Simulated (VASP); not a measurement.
From an unnamed-code input to VASP: LaAs (distorted zincblende)

Unnamed-code input

```yaml
crystal:
  lattice:
    - [0.0187, 3.408, 3.5133]
    - [3.6064, -0.0695, 3.6015]
    - [3.4884, 3.3781, 0.0485]
  atoms:
    - { symbol: La, position: [0.0465, 0.0412, 0.9876] }
    - { symbol: As, position: [0.2653, 0.2636, 0.1965] }
kpoints:
  mp_grid: { grid: [6, 6, 6] }
hamiltonian:
  xc: pbe
scf:
  occupations: { method: fermi_dirac, width: 0.02 }
  n_extra_bands: 4
output:
  forces: true
  stress: true
  eigenvalues: true
```

Write VASP inputs for this cell and level of theory.



INCAR

```
NSW = 0
LASPH = .TRUE.
ISMEAR = -1
NBANDS = 15
NELM = 120
SIGMA = 0.02
LREAL = .FALSE.
GGA = PE
ISIF = 2
PREC = Accurate
LWAVE = .FALSE.
LCHARG = .FALSE.
IBRION = -1
ENCUT = 520
EDIFF = 1E-7
```

KPOINTS

```
KPOINTS created by Atomic Simulation Environment
0
Gamma
6 6 6
0 0 0
```

POSCAR

```
La As
 1.0000000000000000
     0.0187000000000000    3.4079999999999999    3.5133000000000001
     3.6063999999999998   -0.0695000000000000    3.6015000000000001
     3.4883999999999999    3.3780999999999999    0.0485000000000000
 La  As
   1   1
Cartesian
  3.5945970699999998  3.4918201600000001  0.3596488500000000
  1.6410787499999999  1.5496188499999999  1.8909641400000001
```

VASP ran with the recommended PBE PAW datasets (16 valence electrons in the cell). Other inputs would serve too.

```tsv
	unnamed code	VASP
gap between bands v and c on the k mesh	1.30 eV	1.30 eV
least direct gap on the k mesh	1.39 eV	1.39 eV
pressure	-0.6 GPa	-0.6 GPa
largest force	2.56 eV/Å	2.57 eV/Å
```

The two codes use different PAW datasets and cutoffs. VASP's cell holds 16 valence electrons and the unnamed code's 26. The unnamed code's stress includes a Pulay correction; VASP's doesn't.

Cost: the PBE single point behind this (2 atoms in its input) needed 2.9 min of wall time on one MPI rank of Intel Xeon Platinum 8488C. Launch command: `mpirun -np 1 vasp_std`. The host was shared with other jobs.
